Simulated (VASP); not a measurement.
A convergence study with VASP on PbTe (rock salt): a few settings are varied, all else stays as given below, so the limit is that of these other settings. The cell's lengths are 1 % over those of the tabulated start and one atom is moved, so it is off equilibrium.

```
CELL_PARAMETERS angstrom
      0.00000     3.26230     3.26230
      3.26230     0.00000     3.26230
      3.26230     3.26230     0.00000
ATOMIC_POSITIONS crystal
  Te 0.50000 0.50000 0.50000
  Pb 0.99071 0.00929 0.00929
```

Calculation: PBE GGA, VASP's PBE PAW potentials (set 64) (plane waves; VASP). The last row used: 900 eV cut-off, 6×6×6 Γ-centred mesh, Gaussian smearing of 0.050 eV, potentials Te Pb.

Gaps are read on the run's mesh, which can miss a band edge. Spin–orbit coupling is left out; it would narrow PbTe's gap strongly. Energies of different potentials or hybrids have different zeros.

```json
[
 {"setting": "ENCUT = 300, POTCAR Te Pb_d", "E (eV/atom)": "-3.7590", "pressure (GPa)": "0.56", "gap on the mesh (eV)": "0.812", "plane waves": "869"},
 {"setting": "ENCUT = 400, POTCAR Te Pb_d", "E (eV/atom)": "-3.7599", "pressure (GPa)": "0.82", "gap on the mesh (eV)": "0.812", "plane waves": "1283"},
 {"setting": "ENCUT = 520, POTCAR Te Pb_d", "E (eV/atom)": "-3.7599", "pressure (GPa)": "0.83", "gap on the mesh (eV)": "0.812", "plane waves": "1893"},
 {"setting": "ENCUT = 700, POTCAR Te Pb_d", "E (eV/atom)": "-3.7599", "pressure (GPa)": "0.87", "gap on the mesh (eV)": "0.812", "plane waves": "2954"},
 {"setting": "ENCUT = 900, POTCAR Te Pb_d", "E (eV/atom)": "-3.7599", "pressure (GPa)": "0.86", "gap on the mesh (eV)": "0.812", "plane waves": "4279"},
 {"setting": "ENCUT = 300, POTCAR Te_GW Pb_d", "E (eV/atom)": "?", "pressure (GPa)": "?", "gap on the mesh (eV)": "0.811", "plane waves": "869"},
 {"setting": "ENCUT = 400, POTCAR Te_GW Pb_d", "E (eV/atom)": "-3.7619", "pressure (GPa)": "0.79", "gap on the mesh (eV)": "0.811", "plane waves": "1283"},
 {"setting": "ENCUT = 520, POTCAR Te_GW Pb_d", "E (eV/atom)": "-3.7618", "pressure (GPa)": "0.80", "gap on the mesh (eV)": "0.811", "plane waves": "1893"},
 {"setting": "ENCUT = 700, POTCAR Te_GW Pb_d", "E (eV/atom)": "-3.7618", "pressure (GPa)": "0.84", "gap on the mesh (eV)": "0.811", "plane waves": "2954"},
 {"setting": "ENCUT = 900, POTCAR Te_GW Pb_d", "E (eV/atom)": "-3.7620", "pressure (GPa)": "0.84", "gap on the mesh (eV)": "0.811", "plane waves": "4279"},
 {"setting": "ENCUT = 300, POTCAR Te Pb", "E (eV/atom)": "-3.7680", "pressure (GPa)": "0.73", "gap on the mesh (eV)": "0.813", "plane waves": "869"},
 {"setting": "ENCUT = 400, POTCAR Te Pb", "E (eV/atom)": "-3.7680", "pressure (GPa)": "0.73", "gap on the mesh (eV)": "0.813", "plane waves": "1283"},
 {"setting": "ENCUT = 520, POTCAR Te Pb", "E (eV/atom)": "-3.7681", "pressure (GPa)": "0.73", "gap on the mesh (eV)": "0.814", "plane waves": "1893"},
 {"setting": "ENCUT = 700, POTCAR Te Pb", "E (eV/atom)": "-3.7681", "pressure (GPa)": "0.74", "gap on the mesh (eV)": "0.813", "plane waves": "2954"},
 {"setting": "ENCUT = 900, POTCAR Te Pb", "E (eV/atom)": "-3.7681", "pressure (GPa)": "0.73", "gap on the mesh (eV)": "0.813", "plane waves": "4279"}
]
```

### Question
Complete the blanks.

### Answer

- ENCUT = 300, POTCAR Te_GW Pb_d, E (eV/atom): -3.7610
- ENCUT = 300, POTCAR Te_GW Pb_d, pressure (GPa): 0.53

Left out are rungs that failed or repeat a setting and relaxations that didn't move; long series are thinned to 24 rows.

The compound is PbTe in the rock salt structure. The cell was not relaxed at this level, it is distorted from the ideal structure.
